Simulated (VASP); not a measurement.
A convergence study with VASP on ZrS2 (1T layered): one setting is varied, all else stays as given below, so the limit is that of these other settings.

```xyz
3
Lattice="1.8300 -3.1697 0.0000 1.8300 3.1697 0.0000 0.0000 0.0000 5.8200" Properties=species:S:1:pos:R:3 pbc="T T T"
Zr     0.0000     0.0000     0.0000
S      1.8300     1.0566     1.4550
S      1.8300    -1.0566     4.3650
```

Method: PBE GGA, VASP's PBE PAW potentials (set 64) (plane waves; VASP). The tightest run used: 600 eV cut-off, 6×6×4 Γ-centred mesh, Gaussian smearing of 0.010 eV, potentials Zr_sv S.

**Question.** The settings run are ENCUT = 200; ENCUT = 300; ENCUT = 400; ENCUT = 500; ENCUT = 600. From which on does the highest Γ mode stay within 1 cm⁻¹ of the tightest run?

**Answer.** From ENCUT = 300 on: it is off by 0.0 there and by no more than 1 in any finer run, while ENCUT = 200 is off by 7.9.
```json
[
 {"setting": "ENCUT = 200", "mean ε∞": "10.89", "highest Γ mode (cm⁻¹)": "311.3", "plane waves": "446", "difference judged (cm⁻¹)": "7.9"},
 {"setting": "ENCUT = 300", "mean ε∞": "10.98", "highest Γ mode (cm⁻¹)": "319.3", "plane waves": "810", "difference judged (cm⁻¹)": "0.0"},
 {"setting": "ENCUT = 400", "mean ε∞": "11.00", "highest Γ mode (cm⁻¹)": "319.4", "plane waves": "1242", "difference judged (cm⁻¹)": "0.1"},
 {"setting": "ENCUT = 500", "mean ε∞": "11.00", "highest Γ mode (cm⁻¹)": "319.3", "plane waves": "1743", "difference judged (cm⁻¹)": "0.1"},
 {"setting": "ENCUT = 600", "mean ε∞": "11.00", "highest Γ mode (cm⁻¹)": "319.2", "plane waves": "2297", "difference judged (cm⁻¹)": "0.0"}
]
```

Left out are rungs that failed or repeat a setting and relaxations that didn't move; long series are thinned to 24 rows.

The compound is ZrS2 in the 1T layered structure. The cell was not relaxed at this level.
